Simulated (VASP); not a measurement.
OSZICAR of a VASP run on K (bcc):

File OSZICAR:
```
       N       E                     dE             d eps       ncg     rms          rms(c)
DAV:   1     0.427397735678E+02    0.42740E+02   -0.38910E+03   752   0.894E+02
DAV:   2    -0.619881843263E+01   -0.48939E+02   -0.48539E+02   752   0.232E+02
DAV:   3    -0.803622956350E+01   -0.18374E+01   -0.18278E+01  1320   0.389E+01
DAV:   4    -0.807110629588E+01   -0.34877E-01   -0.34877E-01  1152   0.460E+00
DAV:   5    -0.807148509164E+01   -0.37880E-03   -0.37880E-03  1336   0.318E-01    0.212E+00
DAV:   6    -0.621696114528E+01    0.18545E+01   -0.15263E+00   776   0.121E+01    0.104E+00
DAV:   7    -0.568732529111E+01    0.52964E+00   -0.27629E-01   976   0.505E+00    0.622E-01
DAV:   8    -0.600826261828E+01   -0.32094E+00   -0.22126E-01   784   0.442E+00    0.352E-01
DAV:   9    -0.561065268023E+01    0.39761E+00   -0.18682E-01   752   0.389E+00    0.579E-02
DAV:  10    -0.571362193893E+01   -0.10297E+00   -0.41012E-02   928   0.244E+00    0.745E-02
DAV:  11    -0.571398473258E+01   -0.36279E-03   -0.12749E-03  1344   0.258E-01    0.850E-02
DAV:  12    -0.571300365676E+01    0.98108E-03   -0.57944E-04   848   0.420E-01    0.105E-01
DAV:  13    -0.570827989338E+01    0.47238E-02   -0.95416E-03   784   0.145E+00    0.150E-01
DAV:  14    -0.570106458264E+01    0.72153E-02   -0.88518E-03   800   0.135E+00    0.185E-01
DAV:  15    -0.570105784744E+01    0.67352E-05   -0.36703E-04  1272   0.209E-01    0.193E-01
DAV:  16    -0.570111287390E+01   -0.55026E-04   -0.45388E-06  1112   0.197E-02    0.191E-01
DAV:  17    -0.570011126395E+01    0.10016E-02   -0.13513E-03   768   0.355E-01    0.117E-01
DAV:  18    -0.570053127916E+01   -0.42002E-03   -0.10115E-03   896   0.454E-01    0.304E-02
DAV:  19    -0.570095570763E+01   -0.42443E-03   -0.26449E-04   784   0.250E-01    0.209E-02
DAV:  20    -0.570092787694E+01    0.27831E-04   -0.62565E-04   768   0.336E-01    0.161E-02
DAV:  21    -0.570093338240E+01   -0.55055E-05   -0.22718E-04   816   0.216E-01    0.106E-02
DAV:  22    -0.570094628058E+01   -0.12898E-04   -0.82170E-05   808   0.963E-02    0.788E-03
DAV:  23    -0.570093172567E+01    0.14555E-04   -0.29345E-05   800   0.696E-02    0.530E-03
DAV:  24    -0.570092965816E+01    0.20675E-05   -0.66432E-06   864   0.290E-02    0.157E-03
DAV:  25    -0.570092822905E+01    0.14291E-05   -0.10323E-06   928   0.122E-02    0.152E-03
DAV:  26    -0.570092893974E+01   -0.71070E-06   -0.30638E-06   824   0.220E-02    0.234E-03
DAV:  27    -0.570092832387E+01    0.61588E-06   -0.52235E-07   816   0.106E-02    0.214E-03
DAV:  28    -0.570093279206E+01   -0.44682E-05   -0.15803E-06   776   0.127E-02    0.119E-03
DAV:  29    -0.570092996257E+01    0.28295E-05   -0.35841E-06   784   0.191E-02    0.856E-04
DAV:  30    -0.570092925555E+01    0.70702E-06   -0.16177E-07  1168   0.620E-03    0.687E-04
DAV:  31    -0.570092954806E+01   -0.29251E-06   -0.16593E-07   816   0.437E-03    0.396E-04
DAV:  32    -0.570092932563E+01    0.22243E-06   -0.13902E-08   816   0.185E-03    0.229E-04
DAV:  33    -0.570092926654E+01    0.59084E-07   -0.66644E-09   504   0.773E-04
   1 F= -.57009293E+01 E0= -.57005352E+01  d E =-.118211E-02
```

Q: Which electronic solver shows in the log?

A: It is blocked Davidson (ALGO = Normal, or the opening steps of other solvers). The INCAR had ALGO = Normal.

Q: Can the final energy be trusted as converged?

A: Self-consistency was reached. It stopped with EDIFF = 1E-7, NELM = 100 (r2SCAN+rVV10, plane waves, VASP's PBE PAW potentials (set 64)).

The compound is K in the bcc structure. This cell is one point of a volume scan, at 0.97 of the reference volume.
